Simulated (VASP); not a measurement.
```xyz
2
Lattice="1.7791 -3.1852 0.0000 1.7791 3.1852 0.0000 0.0000 0.0000 5.6524" Properties=species:S:1:pos:R:3 pbc="T T T"
Gd     1.7791     1.0618     1.4131
Gd     1.8219    -1.0618     4.2393
```

Computed with PBE GGA, VASP's PBE PAW potentials (set 64) (plane waves; VASP). Settings: 400 eV cut-off, 11×11×6 Γ-centred mesh, first-order Methfessel-Paxton smearing of 0.10 eV, potentials Gd_3.

The 4f electrons are frozen in the core of the lanthanide potential, so 4f levels, which can set the real gap, and their magnetism are missing.

**Question.** What does the run give for the energy per atom (σ→0), pressure, largest force, band gap (on the k-mesh) with the smallest direct gap where there is one?

**Answer.** 
```yaml
band gap (on the k-mesh): none (metal, semimetal or under 0.01 eV)
energy per atom (σ→0): -4576 meV/atom
pressure: 1.18 GPa
largest_force: 0.00109 Ha/bohr
```

Only differences to runs with the same potentials and settings are physical.

The compound is Gd in the hcp structure. The cell was not relaxed at this level, atoms are displaced from their ideal sites.
